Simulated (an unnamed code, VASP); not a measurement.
# ZnCl2: VASP beside the unnamed code

Aim: how closely do two programs agree when they are given the same cell, functional and k mesh? The cell is generated by rule, not measured, and may not be a known phase. Of the first pair: The structure shown is the start of the unnamed-code relaxation below; VASP solves that cell, so the two are compared at the walk's first step.

Program: the unnamed code. Level of theory: plane waves, with VASP 6.6.1 beside it; PBE with D3(BJ). Results are calculated unless marked as measured.

## (1) The starting structure

It takes space group P-3m1 (No. 164, trigonal). The conventional cell has a = 3.635 Å, b = 3.635 Å, c = 5.900 Å, α = 90.00°, β = 90.00°, γ = 120.00°. Nearest to Cl lie 3 Zn at 2.50 Å. Nearest to Zn lie 6 Cl at 2.50 Å. Farther neighbours and most contacts between anions are not listed.

Structure file:

```cif
data_structure
_symmetry_space_group_name_H-M 'P-3m1'
_symmetry_Int_Tables_number 164
_cell_length_a 3.6350
_cell_length_b 3.6350
_cell_length_c 5.9000
_cell_angle_alpha 90.000
_cell_angle_beta 90.000
_cell_angle_gamma 120.000
_cell_volume 67.51
loop_
_atom_site_label
_atom_site_type_symbol
_atom_site_symmetry_multiplicity
_atom_site_Wyckoff_symbol
_atom_site_fract_x
_atom_site_fract_y
_atom_site_fract_z
_atom_site_occupancy
Cl1 Cl 2 d 0.33333 0.66667 0.77119 1
Zn1 Zn 1 a 0.00000 0.00000 0.00000 1
```

## (2) the unnamed code: relaxation, PBE with D3(BJ)

The unnamed code runs on its default PAW (the set named soft_2) files.

The two programs are compared at the cell with which this relaxation starts, whose forces are those of its first step.

The input, input.yaml:

```yaml
crystal:
  lattice:
    - [3.635, 0.0, 0.0]
    - [-1.8175, 3.1480023428, 0.0]
    - [0.0, 0.0, 5.9]
  atoms:
    - { symbol: Cl, position: [0.3333333333, 0.6666666667, 0.0] }
    - { symbol: Zn, position: [0.0, 0.0, 0.2288135593] }
    - { symbol: Cl, position: [0.6666666667, 0.3333333333, 0.4576271186] }
kpoints:
  mp_grid: { grid: [8, 8, 4] }
scf:
  occupations: { method: fixed }
  max_iter: 120
hamiltonian:
  xc: pbe
  dispersion: d3bj
output: {}
relax:
  f_tol: 0.01
  max_steps: 40
  cell: { fix: [a, b, angles] }
```

The run is started by

```console
dft run input.yaml --threads 4 --pin off --max-ram 8192MiB --backend cpu --events-out ev --progress --plain --runs-dir out
```

Numbers of over 12 decimals in the logs are rounded to 6 here.

Log:

```text
Engine: dft, aarch64-unknown-linux-gnu
Pseudopotentials: kind: paw
Pseudopotential: Cl, paw, valence charge 7, recommended cutoff 420 eV (normal), Cl.paw
Pseudopotential: Zn, paw, valence charge 12, recommended cutoff 420 eV (normal), Zn.paw
Functional definition: PBE
  parameter kappa = 0.804
  parameter beta = 0.066725
  exchange = pbe_x(kappa = kappa, mu = beta*pi^2/3)
  correlation = pbe_c(beta = beta)
Crystal: 3 atoms, lattice volume = 67.514 Å³
Basis set: ecut = 420 eV, 1315 PW (Γ), exchange–correlation on 50×50×80 points (8 copies of the dense FFT grid, shifted against one another)
Bands: 17, of which v1, the nominal top of the filled ones, is band 13 counted from 1 (12 counted from 0)
Symmetry: 12 space group operations
Space group: P-3m1 (ITA 164), of the structure as read, at distance tolerance 4.1e-5 Å
k-points: 35 of 256
Non-local potential: Cl, projectors of the file, l = 0: 2, l = 1: 2, l = 2: 2
Non-local potential: Zn, projectors of the file, l = 0: 2, l = 1: 2, l = 2: 3, l = 3: 1
PAW form: soft (Blöchl's): semilocal exchange-correlation on the pseudo side does not see the compensation charge
PAW one-centre angular grid: Cl, 110 points (default); XC on 64 Gauss nodes
PAW one-centre angular grid: Zn, 590 points (default); XC on 64 Gauss nodes
Initial density: superposition of atomic densities (neutral atoms: chi_scale 0, normalization atom), corrected by the library's trained network
Initial wavefunctions: pseudopotential atomic-orbital guess
Functional: x = pbe(κ = 0.804, μ = 0.219515), c = pbe(β = 0.066725)
SCF iter   1: F=—  HF=-5481.935781 eV  |F-HF|=—  |Δ(HF+E_count)|=         —  Δρ=1.14e-3  dr2=9.40e-4  ethr=1.77e-3  ⟨swp⟩=4.9  Hψ=2875  notcnv=0  defer=67
preconditioner: auto → Resta (q_TF=auto, 2.327 Å⁻¹)  ε∞=4.4  [insulator: Δε(μ)=4.062 eV  Ē_g=12.448 eV  n_scr=22 (ndim 8)  ℏωp=23.0 eV  f_vac=0.108  ε∞_Penn≈4.4]
SCF iter   2: F=—  HF=-5481.935436 eV  |F-HF|=—  |Δ(HF+E_count)|=   3.45e-4  Δρ=4.20e-4  dr2=1.41e-4  ethr=3.61e-6  ⟨swp⟩=2.0  Hψ=1397  notcnv=0  defer=70
SCF iter   3: F=—  HF=-5481.935418 eV  |F-HF|=—  |Δ(HF+E_count)|=   1.73e-5  Δρ=3.12e-4  dr2=6.33e-5  ethr=5.44e-7  ⟨swp⟩=2.0  Hψ=979  notcnv=0  defer=67
SCF iter   4: F=—  HF=-5481.935434 eV  |F-HF|=—  |Δ(HF+E_count)|=   1.57e-5  Δρ=8.01e-5  dr2=7.06e-6  ethr=2.44e-7  ⟨swp⟩=2.0  Hψ=980  notcnv=0  defer=46
SCF iter   5: F=—  HF=-5481.935434 eV  |F-HF|=—  |Δ(HF+E_count)|=   2.14e-7  Δρ=4.99e-5  dr2=2.15e-6  ethr=2.72e-8  ⟨swp⟩=2.2  Hψ=986  notcnv=0  defer=58
SCF iter   6: F=—  HF=-5481.935435 eV  |F-HF|=—  |Δ(HF+E_count)|=   3.90e-7  Δρ=1.88e-5  dr2=3.19e-7  ethr=8.25e-9  ⟨swp⟩=2.1  Hψ=1027  notcnv=0  defer=59
SCF iter   7: F=-5481.935434 eV  HF=-5481.935434 eV  |F-HF|=3.70e-9  |Δ(HF+E_count)|=   7.84e-8  Δρ=3.05e-6  dr2=6.38e-9  ethr=3.85e-10  ⟨swp⟩=4.0  Hψ=2101  notcnv=0
SCF 1 converged in 7 iterations: F = -5481.935434 eV  dr2 = 6.38e-9
  greatest PAW one-centre occupation: 0.990 electrons in one spin orbital (limit 2), on the Zn atom at site 1 (counted from 0), in its partial waves of l = 2
relax step   1: F+E_penalty+E_count = -5481.93543447 eV  Δ(F+E_penalty+E_count) = +0.000e0 eV  max|allowed force component| = 3.844e-2 eV/Å  Δτ_max = 0.0000 Å  P = -1.730 GPa  Ω = 67.514 Å³  fix = [a, b, alpha, beta, gamma]  reactions: a -2.264, b -2.264 GPa  (7 SCF iters, dr2 threshold 1.00e-7 eV, accepted)
[...]
relax step   2: F+E_penalty+E_count = -5481.93743611 eV  Δ(F+E_penalty+E_count) = -2.002e-3 eV  max|allowed force component| = 5.588e-3 eV/Å  Δτ_max = 0.0081 Å  P = -1.523 GPa  Ω = 66.809 Å³  energy of the carried Pulay correction = +2.016e-4 eV  fix = [a, b, alpha, beta, gamma]  reactions: a -2.129, b -2.129 GPa  (5 SCF iters, dr2 threshold 3.00e-7 eV, accepted)
[...]
relax step   3: F+E_penalty+E_count = -5481.93860977 eV  Δ(F+E_penalty+E_count) = -1.174e-3 eV  max|allowed force component| = 7.723e-3 eV/Å  Δτ_max = 0.0225 Å  P = -1.340 GPa  Ω = 65.539 Å³  energy of the carried Pulay correction = +5.705e-4 eV  fix = [a, b, alpha, beta, gamma]  reactions: a -2.038, b -2.038 GPa  (6 SCF iters, dr2 threshold 2.45e-7 eV, accepted)
[...]
relax step   4: F+E_penalty+E_count = -5481.93860767 eV  Δ(F+E_penalty+E_count) = +2.105e-6 eV  max|allowed force component| = 2.094e-3 eV/Å  Δτ_max = 0.0070 Å  P = -1.359 GPa  Ω = 65.868 Å³  energy of the carried Pulay correction = +4.744e-4 eV  fix = [a, b, alpha, beta, gamma]  reactions: a -2.038, b -2.038 GPa  (6 SCF iters, dr2 threshold 8.02e-9 eV, accepted)
[...]
relax step   5: F+E_penalty+E_count = -5481.93815354 eV  Δ(F+E_penalty+E_count) = +4.541e-4 eV  max|allowed force component| = 2.191e-3 eV/Å  Δτ_max = 0.0000 Å  P = -1.359 GPa  Ω = 65.868 Å³  fix = [a, b, alpha, beta, gamma]  reactions: a -2.037, b -2.037 GPa  stress off target by 4.37e-3 GPa on what of the cell is left free  SCF on the basis re-selected at this cell (its energy is not comparable with the rows above)  (6 SCF iters)
basis re-selected at this cell: Δ(F+E_penalty+E_count) = +4.541e-4 eV, ΔP = -0.001 GPa vs the last step (what re-selecting the basis moved, of the pressure what is left beyond the Pulay correction that the steps carried, after the strain that the cell walked since its last selection, with what the two solves' SCF thresholds leave and, on support functions, any second-order correction that the steps lacked; it is no m [...]
SCF converged after 6 iterations
Free energy (F): -5481.938154 eV
Harris-Foulkes:  -5481.938154 eV  (|F-HF|=3.37e-11)
Internal energy: -5481.938154 eV  (E = F + TS)
E sigma→0 (E₀):  -5481.938154 eV
Fermi energy:    2.734250 eV
--- Per-component energies (eV) ---
  E_band       = -48.140979
  E_kinetic    = 452.245787
  E_local      = -2731.536728  (includes V_loc(G=0)·N_el)
  E_nonlocal   = 676.603137
  E_hartree    = 1124.056661
  E_xc         = -349.589631
  E_vxc        = -293.714074  (∫ρ·V_xc dr)
  E_paw        = -3151.803867  (= ΣΔE_a)
  E_vpaw       = -399.852341  (= ΣTr[D̂ρ^β])
  E_aug_tail   = -0.000183  (compensation charges beyond the density's cutoff)
  E_ewald      = -1501.228392
  E_disp       = -0.684937  (pairwise vdW)
  E_smearing   = -0.000000  (= −TS)
  E_closure    = -0.000000  (closes the sum)
  Σ components = -5481.938154   (vs F -5481.938154, Δ=0.00e0)
--- Forces (eV/Å), atoms counted from 1 ---
  atom   1  Cl     0.00000000     0.00000000    -0.00219131
  atom   2  Zn     0.00000000    -0.00000000     0.00000000
  atom   3  Cl     0.00000000    -0.00000000     0.00219131
  max |Σ_I F_I| component: 4.34e-19 eV/Å
--- Stress (GPa, compression-positive) ---
       -2.036880       0.000000       0.000000
        0.000000      -2.036880       0.000000
       -0.000000       0.000000      -0.004371
  P = ⅓ Tr σ = -1.3594 GPa (-13.594 kbar)
--- Relaxed structure (4 steps of the walk, 4 accepted, 1 SCFs on fresh bases) ---
  F+E_penalty+E_count = -5481.93815354 eV   max|allowed force component| = 2.191e-3 eV/Å   (the final SCF, on the basis selected at the relaxed cell)
  cell:  # Å, volume = 65.8675 Å³
    - [3.635000, 0, 0]
    - [-1.817500, 3.148002, 0]
    - [0, 0, 5.756146]
  atoms:
    - { symbol: Cl, position: [0.333333, 0.666667, -0.00399256] }
    - { symbol: Zn, position: [0, 0, 0.228814] }
    - { symbol: Cl, position: [0.666667, 0.333333, 0.461620] }
```

Elapsed: 3.3 s, on 4 threads of Arm Neoverse V1, shared host; peak memory 0.38 GiB.

## (3) VASP: single point, PBE with D3(BJ), start cell, pair 1

The same cell, functional and mesh now go to VASP, with its own data sets.

Lines of VASP's logs that name or quote its potential files are left out.

The input, INCAR:

```
SYSTEM = ZnCl2
PREC = Accurate
ENCUT = 400
EDIFF = 1E-06
NELM = 120
ISMEAR = 0
SIGMA = 0.01
LREAL = .FALSE.
ALGO = Normal
GGA = PE
IVDW = 12
NBANDS = 19
LORBIT = 11
LWAVE = .FALSE.
LCHARG = .FALSE.
ISIF = 2
LASPH = .TRUE.
GGA_COMPAT = .FALSE.
EFERMI = MIDGAP
```

The input, POSCAR:

```
ZnCl2
1.0
    3.6350000000      0.0000000000      0.0000000000
   -1.8175000000      3.1480020000      0.0000000000
    0.0000000000      0.0000000000      5.9000000000
Cl Zn
2 1
Direct
    0.3333333333      0.6666666667      0.0000000000
    0.6666666667      0.3333333333      0.4576271186
    0.0000000000      0.0000000000      0.2288135593
```

The input, KPOINTS:

```
Automatic mesh
0
Gamma
8 8 4
0 0 0
```

The projector-augmented-wave data sets are Cl and Zn (PBE family, release 64).

The run is started by

```console
mpirun -np 1 vasp_std
```

Log:

```text
[banner, memory and clock lines left out]
running    1 mpi-ranks, on    1 nodes
 distrk:  each k-point on    1 cores,    1 groups
 distr:  one band on    1 cores,    1 groups

 POSCAR found type information on POSCAR ClZn
 POSCAR found :  2 types and       3 ions
 LDA part: xc-table for (Slater+PW92), standard interpolation
 POSCAR, INCAR and KPOINTS ok, starting setup
 FFT: planning ... GRIDC
 FFT: planning ... GRID_SOFT
 FFT: planning ... GRID
 WAVECAR not read
 entering main loop
       N       E                     dE             d eps       ncg     rms          rms(c)
DAV:   1     0.175713262043E+03    0.17571E+03   -0.10668E+04  1330   0.122E+03
DAV:   2     0.780662733692E+01   -0.16791E+03   -0.16118E+03  1516   0.286E+02
DAV:   3    -0.823472330277E+01   -0.16041E+02   -0.15960E+02  1504   0.951E+01
DAV:   4    -0.853356023994E+01   -0.29884E+00   -0.29855E+00  1701   0.140E+01
DAV:   5    -0.853819933853E+01   -0.46391E-02   -0.46387E-02  1648   0.167E+00    0.681E+00
DAV:   6    -0.802925460490E+01    0.50894E+00   -0.82740E-01  1683   0.361E+01    0.516E+00
DAV:   7    -0.800131911603E+01    0.27935E-01   -0.50190E-01  1587   0.531E+00    0.239E+00
DAV:   8    -0.799950130741E+01    0.18178E-02   -0.66725E-02  1739   0.425E+00    0.442E-01
DAV:   9    -0.799860815943E+01    0.89315E-03   -0.12599E-02  1624   0.333E+00    0.152E-01
DAV:  10    -0.799868925601E+01   -0.81097E-04   -0.18570E-03  1768   0.550E-01    0.595E-02
DAV:  11    -0.799874517251E+01   -0.55917E-04   -0.46923E-04  1704   0.551E-01    0.367E-02
DAV:  12    -0.799874130515E+01    0.38674E-05   -0.17268E-04  1749   0.235E-01    0.190E-02
DAV:  13    -0.799874263676E+01   -0.13316E-05   -0.20547E-05  1603   0.324E-02    0.719E-03
DAV:  14    -0.799874237592E+01    0.26084E-06   -0.13942E-06  1148   0.260E-02
   1 F= -.86667034E+01 E0= -.86667034E+01  d E =0.000000E+00
```

Hardware: 1 MPI rank of AMD EPYC 9R45 (Zen 5), shared host.

From OUTCAR (step 3):

```text
ion  position               nearest neighbor table
   1  0.333  0.667  0.000-   3 2.50   3 2.50   3 2.50
   2  0.667  0.333  0.458-   3 2.50   3 2.50   3 2.50
   3  0.000  0.000  0.229-   1 2.50   2 2.50   2 2.50   1 2.50   2 2.50   1 2.50

  LATTYP: Found a hexagonal cell.
 ALAT       =     3.6350000000
 C/A-ratio  =     1.6231086657

 Subroutine GETGRP returns: Found 12 space group operations
 (whereof  6 operations were pure point group operations)

The static configuration has the point symmetry C_3v.
 The point group associated with its full space group is D_3d.

 Found     35 irreducible k-points:

   k-points           NKPTS =     35   k-points in BZ     NKDIM =     35   number of bands    NBANDS=     19

   dimension x,y,z NGX =    24 NGY =   24 NGZ =   40
   dimension x,y,z NGXF=    48 NGYF=   48 NGZF=   80

   ENCUT  =  400.0 eV  29.40 Ry    5.42 a.u.   5.93  5.93  9.62*2*pi/ulx,y,z

   NELECT =      26.0000    total number of electrons

 k-points in reciprocal lattice and weights: Automatic mesh
   0.00000000  0.00000000  0.00000000       0.004
   0.12500000  0.00000000  0.00000000       0.023
   0.25000000  0.00000000  0.00000000       0.023
   0.37500000 -0.00000000  0.00000000       0.023
   0.50000000  0.00000000  0.00000000       0.012
   0.12500000  0.12500000  0.00000000       0.023
   0.25000000  0.12500000  0.00000000       0.047
   0.37500000  0.12500000  0.00000000       0.047
   0.25000000  0.25000000  0.00000000       0.023
[...]
0.25000000  0.25000000  0.50000000       0.023
   0.37500000  0.25000000  0.50000000       0.023

 average (electrostatic) potential at core
       1 -93.9211       2 -93.9211       3 -37.3344

 E-fermi :   1.8016

 k-point     1 :       0.0000    0.0000    0.0000
  band No.  band energies     occupation
    ...
      9      -0.6597      2.00000
     10      -0.6597      2.00000
     11      -0.3229      2.00000
     12      -0.3229      2.00000
     13      -0.3155      2.00000
     14       3.8299      0.00000
     15       6.3026      0.00000
     16       8.9657      0.00000
     17       8.9657      0.00000
     18      10.6458      0.00000
    ...

 k-point     2 :       0.1250    0.0000    0.0000
  band No.  band energies     occupation
    ...
      9      -1.3002      2.00000
     10      -0.9054      2.00000
     11      -0.6563      2.00000
     12      -0.3035      2.00000
     13      -0.2566      2.00000
     14       4.3828      0.00000
     15       6.8812      0.00000
     16       8.2143      0.00000
     17       9.2211      0.00000
     18      11.0557      0.00000
    ...

 k-point     3 :       0.2500    0.0000    0.0000
  band No.  band energies     occupation
    ...
      9      -2.2630      2.00000
     10      -1.4043      2.00000
     11      -1.3445      2.00000
     12      -0.3227      2.00000
     13      -0.2339      2.00000
     14       4.9932      0.00000
     15       7.1717      0.00000
     16       8.5956      0.00000
     17       9.5957      0.00000
     18      10.1634      0.00000
    ...

 Edisp (eV)   -0.66796

  Total      -1.00290    -1.00290    -0.32791     0.00000    -0.00000     0.00000
  in kB     -23.80000   -23.79999    -7.78171     0.00000    -0.00000     0.00000
  external pressure =      -18.46 kB  Pullay stress =        0.00 kB

  energy-cutoff  :      400.00
  volume of cell :       67.51
      direct lattice vectors                 reciprocal lattice vectors
     3.635000000  0.000000000  0.000000000     0.275103164  0.158830903  0.000000000
    -1.817500000  3.148002000  0.000000000     0.000000000  0.317661806  0.000000000
     0.000000000  0.000000000  5.900000000     0.000000000  0.000000000  0.169491525

 POSITION                                       TOTAL-FORCE (eV/Angst)
 -----------------------------------------------------------------------------------
     -0.00000      2.09867      0.00000        -0.000000      0.000000      0.023841
      1.81750      1.04933      2.70000         0.000000      0.000000     -0.023841
      0.00000      0.00000      1.35000         0.000000      0.000000      0.000000
 -----------------------------------------------------------------------------------
    total drift:                               -0.000000     -0.000000      0.000182

  FREE ENERGIE OF THE ION-ELECTRON SYSTEM (eV)
  ---------------------------------------------------
  free  energy   TOTEN  =        -8.6667033802 eV

  energy  without entropy=       -8.6667033802  energy(sigma->0) =       -8.66670338

 total charge
# of ion       s       p       d       tot
------------------------------------------
    1        1.604   3.509   0.000   5.113
    2        1.604   3.509   0.000   5.113
    3        0.399   0.327   9.840  10.565
--------------------------------------------------
tot          3.606   7.345   9.840  20.791

[... 3 further parts left out ...]
```

The gap is read on the k-mesh alone, so it is an upper bound where the band edges lie off the mesh.

## (4) Comparison

Known differences besides the potentials themselves: fixed occupations in the unnamed code, narrow Gaussian smearing in VASP; the cutoff is 420 eV in the unnamed code and 400 eV in VASP. Total energies have different zeros and are not compared.

The largest component of a force difference here is 15 meV/Å.

## (5) the unnamed code: relaxation, PBE with D3(BJ)

This run makes the geometry at which the two programs are then compared. The cell compared in this pair holds 65.87 Å³, against 67.51 Å³ for the pair before.

The structure compared here is the end of the unnamed-code relaxation.

This is the run of step 2 again, met here at its other cell.

## (6) VASP: single point, PBE with D3(BJ), cell relaxed in part, pair 2

The same cell, functional and mesh now go to VASP, with its own data sets.

Changes to INCAR since step 3:

```diff
@@ -2,3 +2,3 @@
 PREC = Accurate
-ENCUT = 400
+ENCUT = 500
 EDIFF = 1E-06
```

The input, POSCAR:

```
ZnCl2
1.0
    3.6350000000      0.0000000000      0.0000000000
   -1.8175000000      3.1480023428      0.0000000000
    0.0000000000      0.0000000000      5.7561461712
Cl Zn
2 1
Direct
    0.3333333333      0.6666666667      0.9960074363
    0.6666666667      0.3333333333      0.4616196823
    0.0000000000      0.0000000000      0.2288135593
```

KPOINTS is that of step 3.

The run is started by

```console
mpirun -np 1 vasp_std
```

Log:

```text
[... set-up lines as in an earlier step ...]
 entering main loop
       N       E                     dE             d eps       ncg     rms          rms(c)
DAV:   1     0.195080349831E+03    0.19508E+03   -0.12143E+04  1330   0.145E+03
DAV:   2     0.107235445902E+02   -0.18436E+03   -0.17669E+03  1471   0.317E+02
DAV:   3    -0.812666580220E+01   -0.18850E+02   -0.18737E+02  1520   0.104E+02
DAV:   4    -0.851408912087E+01   -0.38742E+00   -0.38688E+00  1672   0.160E+01
[...]
DAV:  12    -0.798596465987E+01    0.76258E-05   -0.17816E-04  1775   0.256E-01    0.190E-02
DAV:  13    -0.798596632983E+01   -0.16700E-05   -0.21813E-05  1565   0.325E-02    0.709E-03
DAV:  14    -0.798596580596E+01    0.52387E-06   -0.17045E-06  1271   0.280E-02
   1 F= -.86707626E+01 E0= -.86707626E+01  d E =0.000000E+00
```

Parts of OUTCAR (step 6):

```text
 Edisp (eV)   -0.68480

  Total      -0.82600    -0.82600     0.01091    -0.00000     0.00000     0.00000
  in kB     -20.09182   -20.09182     0.26534    -0.00000     0.00000     0.00000
  external pressure =      -13.31 kB  Pullay stress =        0.00 kB

 POSITION                                       TOTAL-FORCE (eV/Angst)
 -----------------------------------------------------------------------------------
     -0.00000      2.09867      5.73316         0.000000      0.000000     -0.015437
      1.81750      1.04933      2.65715         0.000000     -0.000000      0.015437
      0.00000      0.00000      1.31708        -0.000000     -0.000000      0.000000
 -----------------------------------------------------------------------------------
    total drift:                               -0.000000     -0.000001      0.000221

  FREE ENERGIE OF THE ION-ELECTRON SYSTEM (eV)
  ---------------------------------------------------
  free  energy   TOTEN  =        -8.6707625798 eV

  energy  without entropy=       -8.6707625798  energy(sigma->0) =       -8.67076258

[... 1 part as in an earlier step ...]

[... 2 further parts left out ...]
[key lines of the parts left out:]
E-fermi :   2.0165
```

The run ends at a pressure of -1.33 GPa, with forces up to 0.015 eV/Å.

## (7) Comparison

What differs besides the data sets and the points named for the pairs above, as far as they apply: the cutoff is 420 eV in the unnamed code and 500 eV in VASP; the unnamed code's pressure holds a Pulay correction, VASP's none. Total energies have different zeros and are not compared.

The two programs side by side:

```
              quantity  unnamed  VASP  difference
        pressure (GPa)   -1.36  -1.33       -0.03
gap on the k mesh (eV)   4.044  4.045      -0.001
```

The largest component of a force difference here is 13 meV/Å. A gap on the mesh is an upper bound, since the band edges may lie between its points.

## (8) Results

```yaml
r_m_s_force_difference_single_point_pbe_with_d3_bj_start_cell_pair_1: 6.9 meV/Å
difference_in_gap_on_the_k_mesh_single_point_pbe_with_d3_bj_cell_relaxed_in_part_pair_2: -0.0010 eV
r_m_s_force_difference_single_point_pbe_with_d3_bj_cell_relaxed_in_part_pair_2: 6.2 meV/Å
```

In words: The r.m.s. force difference is 6.9 meV/Å (single point, PBE with D3(BJ), start cell, pair 1), within the 12 meV/Å picked in this series as the mark of a large difference. How closely two codes agree says nothing of how well the functional describes the real material.

[Lines on the potential files, build, host, timing and source positions are cut from VASP's logs without a mark.]

[Logs are printed without paths, hosts, clocks, repeated set-up lines and the standing remarks that a program may print on its own settings, such as how far it seeks lower states.]

[Hosts, paths, dates, database ids (printed as entryN), source tags and the programs' standing remarks are cut or masked in the printed files.]

[VASP runs that did not converge can be left out without a line of their own.]
